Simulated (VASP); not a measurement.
A cell of MnSb (NiAs type) near equilibrium:

```yaml
crystal:
  lattice:
    - [1.98900, -3.44506, 0.00000]
    - [1.98900, 3.44506, 0.00000]
    - [0.00000, 0.00000, 5.43794]
  atoms:
    - { symbol: Mn, position: [0.00000, 0.00000, 0.50000], spin: 2.8 }
    - { symbol: Mn, position: [0.00000, 0.00000, 0.00000], spin: 2.8 }
    - { symbol: Sb, position: [0.33333, 0.66667, 0.25000], spin: -0.1 }
    - { symbol: Sb, position: [0.66667, 0.33333, 0.75000], spin: -0.1 }
```

Computed with PBEsol GGA, VASP's PBE PAW potentials (set 64) (plane waves; VASP).

| run | ΔE (meV/atom) | σxx | σyy | σzz | largest shear component, with its sign (GPa) | largest force (eV/Å) | moment (μB) |
|---|---|---|---|---|---|---|---|
| as it is | 0.0 | 0.27 | 0.27 | 0.34 | 0.00 | 0.000 | 5.58 |
| after one change | 6.9 | -1.06 | -1.06 | -3.84 | 0.00 | 0.000 | 5.97 |
Stress is in GPa, positive when the cell is compressed.

**Question.** What was changed between the two runs?
A) uniaxial strain of +4.0 % along z
B) atom 2 (Mn) moved by -0.075 Å along y
C) isotropic strain of +1.0 %
D) atom 3 (Sb) moved by -0.025 Å along x

**Answer.** A, uniaxial strain of +4.0 % along z

The compound is MnSb in the NiAs type structure. The spin order is the one that the start imposed; others were not tried in this run.
